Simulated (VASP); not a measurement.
VASP runs on FeAl (CsCl type) share one base input (PBE GGA, plane waves, VASP's PBE PAW potentials (set 64)) and change the settings named in each case.

### INCAR
```
# general
SYSTEM  = FeAl
PREC    = Accurate
ENCUT   = 400
LREAL   = .FALSE.
LASPH   = .TRUE.

# electronic loop
EDIFF   = 1E-6
NELM    = 100
ALGO    = Normal
LMAXMIX = 4

# smearing
ISMEAR  = 1
SIGMA   = 0.1

# functional
GGA     = PE

# ions
ISIF    = 2

# output
LWAVE   = .FALSE.
LCHARG  = .FALSE.
```

KPOINTS:
```
Automatic mesh
0
Gamma
11 12 11
0 0 0
```

POSCAR:
```
FeAl
1
    2.9102120000     0.0000000000     0.0000000000
    0.0000000000     2.8524460000     0.0000000000
    0.0000000000     0.0000000000     2.8970010000
Al Fe
1 1
Direct
  0.5000000000   0.5000000000   0.5000000000
  0.0093600000   0.0000000000   0.0000000000
```

POTCAR, in this order: Al Fe (PBE.64 set). Program: vasp_std.

```json
[
 {"change": "base run", "E(σ→0) (eV/atom)": "-6.3012", "pressure (GPa)": "-3.37", "−TS (eV)": "-0.0003", "irreducible k-points": "252"},
 {"change": "KPOINTS 4×4×4 Monkhorst-Pack mesh", "E(σ→0) (eV/atom)": "-6.2173", "pressure (GPa)": "-1.57", "−TS (eV)": "-0.0080", "irreducible k-points": "8"},
 {"change": "KPOINTS 9×10×9 Monkhorst-Pack mesh", "E(σ→0) (eV/atom)": "-6.3054", "pressure (GPa)": "-3.53", "−TS (eV)": "-0.0003", "irreducible k-points": "125"},
 {"change": "KPOINTS 10×11×10 Monkhorst-Pack mesh", "E(σ→0) (eV/atom)": "-6.3002", "pressure (GPa)": "-3.42", "−TS (eV)": "-0.0004", "irreducible k-points": "150"},
 {"change": "KPOINTS 12×13×12 Monkhorst-Pack mesh", "E(σ→0) (eV/atom)": "-6.3009", "pressure (GPa)": "-3.34", "−TS (eV)": "0.0009", "irreducible k-points": "252"}
]
```

Left out are runs that ran out of time, are held back, or changed the cell or the kind of run, fixed moments of cells without a moment, rows past the twelfth, gaps on odd meshes, pressures of charged cells and columns that move by less than the noise.

The compound is FeAl in the CsCl type structure. The cell was not relaxed at this level, it is distorted from the ideal structure. The run is not spin-polarised, so no magnetic state was tried. The electron count is odd and the run is not spin-polarised, which forces a metal.
